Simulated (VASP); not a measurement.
Input:

```
CELL_PARAMETERS angstrom
     -2.05378     2.05378     6.81098
      2.05378    -2.05378     6.81098
      2.05378     2.05378    -6.81098
ATOMIC_POSITIONS crystal
  Ba 0.00000 0.00000 0.00000
  Zn 0.75000 0.25000 0.50000
  Zn 0.25000 0.75000 0.50000
  As 0.63861 0.63861 0.00000
  As 0.36139 0.36139 0.00000
```

Method: PBE GGA, VASP's PBE PAW potentials (set 64) (plane waves; VASP). Numerical set-up: 400 eV cut-off, 8×8×8 Monkhorst-Pack mesh, first-order Methfessel-Paxton smearing of 0.10 eV, potentials Ba_sv Zn As.

Give the stress tensor in GPa (positive for a compressed cell).

```
2.31  0.00  0.00
0.00  2.31  0.00
0.00  0.00  1.77
```
The pressure is its mean diagonal, 2.13 GPa.

The structure comes from a computed database's BaZn2As2 entry (I4/mmm); how it stands against other phases isn't given here. The cell was not relaxed at this level. The run is one of a series of settings (KPOINTS 8×8×8 Monkhorst-Pack mesh against the base run), some of them coarse on purpose.
